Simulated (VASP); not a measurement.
Wanted: the native input for a VASP 6.6.1 run.

```
Task                   : single point
Functional             : PBE
Potentials or basis    : VASP PAW PBE potentials, release 64 (Be, Ga_d)
Cutoff                 : 520 eV
k mesh                 : 12 × 12 × 1
Occupations            : gaussian, width 0.1 eV
Spin                   : no spin polarisation
Dipole correction      : yes
Further INCAR settings : ALGO = Normal; EDIFF = 1e-06; NBANDS = 16
```

The structure of Be2Ga lies in POSCAR:

```
Be2Ga
1.0
    3.8986164119     -0.0000002848      0.0000000000
   -1.9493079593      3.3763009947      0.0000000000
    0.0000000000      0.0000000000     25.2486844000
Be Ga
2 1
Direct
    0.3333333333      0.6666666667      0.2970027111
    0.6666666667      0.3333333333      0.2970876487
    0.0000000000      0.0000000000      0.2970451799
```

The cell was built by a generator and needn't be a form met in nature.

The cell isn't the ideal one: species swapped into a sheet of the SiNi2 type.

These files were run (other wordings do the same):

INCAR

```
SYSTEM = Be2Ga
PREC = Accurate
ENCUT = 520
EDIFF = 1E-6
ISMEAR = 0
SIGMA = 0.1
LREAL = .FALSE.
LASPH = .TRUE.
NELM = 60
ALGO = Normal
ISIF = 2
LWAVE = .FALSE.
LCHARG = .TRUE.
LDIPOL = .TRUE.
IDIPOL = 3
DIPOL = 0.5 0.5 0.297
GGA = PE
LELF = .TRUE.
LVHAR = .TRUE.
LVACPOTAV = .TRUE.
NBANDS = 16
```

KPOINTS

```
regular mesh
0
G
  12 12 1
  0 0 0
```

Potentials or basis: VASP PAW PBE potentials, release 64 (Be, Ga_d).

Run with:

```sh
$ cat potpaw_PBE.64/Be/POTCAR potpaw_PBE.64/Ga_d/POTCAR > POTCAR
$ mpirun -np 1 vasp_std > vasp.out
```

Results of the run:

```yaml
Largest_force: 0.003 eV/Å
Band_gap_on_the_k_mesh: none (metal or under the smearing width)
Work_function_of_the_upper_face: 4.51 eV
Work_function_of_the_lower_face: 4.51 eV
```

Wall time 89 s on 1 thread of AMD EPYC 9R45 (Zen 5), with other jobs on the host, peak memory 0.41 GiB.
